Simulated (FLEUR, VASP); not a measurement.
VASP ran on this input.

INCAR:
```
# general
SYSTEM         =  Lu3TlC
PREC           =  Accurate
ENCUT          =  400
LREAL          =  F
LASPH          =  T

# electronic loop
EDIFF          =  1E-6
NELM           =  100
ALGO           =  Normal
LMAXMIX        =  6

# smearing
ISMEAR         =  0
SIGMA          =  0.136

# functional
GGA            =  PS
GGA_COMPAT     =  F

# spin
MAGMOM         =  15*0.0
LSORBIT        =  T
LNONCOLLINEAR  =  T

# ions
ISIF           =  2

# output
LWAVE          =  F
LCHARG         =  F
LORBIT         =  11
```

File POSCAR:
```
Lu3TlC
1
    4.7460700000     0.0000000000     0.0000000000
    0.0000000000     4.7460700000     0.0000000000
    0.0000000000     0.0000000000     4.7460700000
Lu Tl C
3 1 1
Direct
  0.5000000000   0.0000000000   0.5000000000
  0.0000000000   0.5000000000   0.5000000000
  0.5000000000   0.5000000000   0.0000000000
  0.0000000000   0.0000000000   0.0000000000
  0.5000000000   0.5000000000   0.5000000000
```

KPOINTS:
```
Automatic mesh
0
Gamma
5 5 5
0 0 0
```

POTCAR, in this order: Lu_3 Tl_d C (PBE.64 set). Program: vasp_ncl.

### Question
Translate it to FLEUR.

### Answer
One input that does it (PBEsol, all-electron FLAPW (FLEUR), scalar-relativistic valence with spin-orbit coupling in second variation):
```
<?xml version="1.0" encoding="UTF-8" standalone="no"?>
<fleurInput fleurInputVersion="0.39">
   <comment>
      Lu3TlC crystal                                                                                      
   </comment>
   <calculationSetup>
      <cutoffs Kmax="4.0" Gmax="16.0" GmaxXC="16.0" numbands="0"/>
      <scfLoop itmax="100" minDistance="0.00001" maxIterBroyd="40" imix="Anderson" alpha="0.05" precondParam="0.0" spinf="2.0"/>
      <coreElectrons ctail="T" frcor="F" kcrel="0" coretail_lmax="0"/>
      <xcFunctional name="PBEs" relativisticCorrections="F"/>
      <magnetism jspins="1"/>
      <soc l_soc="T" theta="0.0" phi="0.0" spav="F"/>
      <expertModes spex="0" secvar="F"/>
      <geometryOptimization l_f="F" forcealpha="1.0" forcemix="BFGS" epsdisp="0.00001" epsforce="0.00001"/>
      <ldaU l_linMix="F" mixParam="0.05" spinf="1.0"/>
   </calculationSetup>
   <cell>
      <bzIntegration valenceElectrons="92.0" mode="gauss" fermiSmearingEnergy="0.00499791">
         <kPointListSelection listName="default-1"/>
         <!-- k-points included here -->
         <xi:include xmlns:xi="http://www.w3.org/2001/XInclude" href="kpts.xml"> </xi:include>
      </bzIntegration>
      <!-- symmetry operations included here -->
      <xi:include xmlns:xi="http://www.w3.org/2001/XInclude" href="sym.xml"> </xi:include>
      <bulkLattice scale="1.0">
         <bravaisMatrix>
            <row-1>    8.9687724682999992     0.0000000000000000     0.0000000000000000</row-1>
            <row-2>    0.0000000000000000     8.9687724682999992     0.0000000000000000</row-2>
            <row-3>    0.0000000000000000     0.0000000000000000     8.9687724682999992</row-3>
         </bravaisMatrix>
      </bulkLattice>
   </cell>
   <atomSpecies>
      <species name="Lutetium (Lu)" element="Lu" atomicNumber="71">
         <mtSphere radius="2.67" gridPoints="923" logIncrement="0.014"/>
         <atomicCutoffs lmax="10" lnonsphr="8"/>
         <electronConfig flipSpins="F">
            <coreConfig>(1s1/2) (2s1/2) (2p1/2) (2p3/2) (3s1/2) (3p1/2) (3p3/2) (4s1/2) (3d3/2) (3d5/2) (4p1/2) (4p3/2) (4d3/2) (4d5/2)</coreConfig>
            <valenceConfig>(5s1/2) (5p1/2) (5p3/2) (6s1/2) (4f5/2) (4f7/2) (5d3/2) (5d5/2)</valenceConfig>
            <stateOccupation state="(5d3/2)" spinUp="0.2" spinDown="0.2"/>
            <stateOccupation state="(5d5/2)" spinUp="0.3" spinDown="0.3"/>
         </electronConfig>
         <energyParameters s="6" p="6" d="5" f="4"/>
         <lo type="SCLO" l="0" n="5" eDeriv="0"/>
         <lo type="SCLO" l="1" n="5" eDeriv="0"/>
      </species>
      <species name="Thallium (Tl)" element="Tl" atomicNumber="81">
         <mtSphere radius="2.68" gridPoints="925" logIncrement="0.015"/>
         <atomicCutoffs lmax="10" lnonsphr="8"/>
         <electronConfig flipSpins="F">
            <coreConfig>(1s1/2) (2s1/2) (2p1/2) (2p3/2) (3s1/2) (3p1/2) (3p3/2) (4s1/2) (3d3/2) (3d5/2) (4p1/2) (4p3/2) (5s1/2) (4d3/2) (4d5/2) (4f5/2) (4f7/2) (5p1/2) (5p3/2)</coreConfig>
            <valenceConfig>(6s1/2) (5d3/2) (5d5/2) (6p1/2) (6p3/2)</valenceConfig>
            <stateOccupation state="(6p1/2)" spinUp="0.1666666666667" spinDown="0.1666666666667"/>
            <stateOccupation state="(6p3/2)" spinUp="0.3333333333333" spinDown="0.3333333333333"/>
         </electronConfig>
         <energyParameters s="6" p="6" d="6" f="5"/>
         <lo type="SCLO" l="2" n="5" eDeriv="0"/>
      </species>
      <species name="Carbon (C)" element="C" atomicNumber="6">
         <mtSphere radius="1.51" gridPoints="523" logIncrement="0.02"/>
         <atomicCutoffs lmax="6" lnonsphr="4"/>
         <electronConfig flipSpins="F">
            <coreConfig>(1s1/2)</coreConfig>
            <valenceConfig>(2s1/2) (2p1/2) (2p3/2)</valenceConfig>
            <stateOccupation state="(2p1/2)" spinUp="0.3333333333333" spinDown="0.3333333333333"/>
            <stateOccupation state="(2p3/2)" spinUp="0.6666666666667" spinDown="0.6666666666667"/>
         </electronConfig>
         <energyParameters s="2" p="2" d="3" f="4"/>
      </species>
   </atomSpecies>
   <atomGroups>
      <atomGroup species="Lutetium (Lu)">
         <relPos label="                   1">1.000/2.000 .0000000000 1.000/2.000</relPos>
         <relPos label="                   2">.0000000000 1.000/2.000 1.000/2.000</relPos>
         <force calculate="T" relaxXYZ="TTT"/>
      </atomGroup>
      <atomGroup species="Lutetium (Lu)">
         <relPos label="                   3">1.000/2.000 1.000/2.000 .0000000000</relPos>
         <force calculate="T" relaxXYZ="TTT"/>
      </atomGroup>
      <atomGroup species="Thallium (Tl)">
         <relPos label="                   4">.0000000000 .0000000000 .0000000000</relPos>
         <force calculate="T" relaxXYZ="TTT"/>
      </atomGroup>
      <atomGroup species="Carbon (C)">
         <relPos label="                   5">1.000/2.000 1.000/2.000 1.000/2.000</relPos>
         <force calculate="T" relaxXYZ="TTT"/>
      </atomGroup>
   </atomGroups>
   <output dos="F" band="F" slice="F">
      <checks vchk="F" cdinf="F"/>
      <bandDOS minEnergy="-.5*Htr" maxEnergy="0.5*Htr" sigma="0.015" storeEVData="T"/>
      <vacuumDOS vacdos="F" integ="F" star="F" nstars="0" locx1="0.0" locy1="0.0" locx2="0.0" locy2="0.0" nstm="0" tworkf="0.0"/>
      <unfoldingBand unfoldBand="F" supercellX="1" supercellY="1" supercellZ="1"/>
      <plotting iplot="0" polar="F">
         <plot TwoD="T" vec1="  1.0  0.0  0.0" vec2="  0.0  1.0  0.0" vec3="  0.0  0.0  1.0" zero="  0.0  0.0  0.0" file="plot"/>
      </plotting>
      <chargeDensitySlicing numkpt="0" minEigenval="0.0" maxEigenval="0.0" nnne="0" pallst="F"/>
      <specialOutput eonly="F"/>
      <magneticCircularDichroism mcd="F" energyLo="-10.0" energyUp="0.0"/>
   </output>
  <!-- We include the file relax.xml here to enable relaxations (see documentation) -->
  <xi:include xmlns:xi="http://www.w3.org/2001/XInclude" href="relax.xml"> <xi:fallback/> </xi:include>
</fleurInput>

<!--
Command line when calling inpgen (only for documentation purposes):
inpgen -f inp.txt

Initial (original) inpgen input (only for documentation purposes):
Lu3TlC crystal
&input film=f /
8.9687724683 0.0000000000 0.0000000000
0.0000000000 8.9687724683 0.0000000000
0.0000000000 0.0000000000 8.9687724683
1.0
1.0 1.0 1.0

5
71 0.5000000000 0.0000000000 0.5000000000
71 0.0000000000 0.5000000000 0.5000000000
71 0.5000000000 0.5000000000 0.0000000000
81 0.0000000000 0.0000000000 0.0000000000
6 0.5000000000 0.5000000000 0.5000000000

&comp jspins=1 /
&exco xctyp='PBEs' /
&kpt div1=5 div2=5 div3=5 /
&soc 0.0 0.0 /
&end /
-->
```
Both inputs were run and reached self-consistency, which says nothing on mesh or cut-off. Potentials, basis and cut-offs are each code's own, so they don't translate, and total energies aren't comparable.

VASP also gives the stress here, which the FLEUR input doesn't ask for.

The structure comes from a computed database's Lu3TlC entry (Pm-3m); how it stands against other phases isn't given here. The cell was not relaxed at this level, and it may have been scaled.
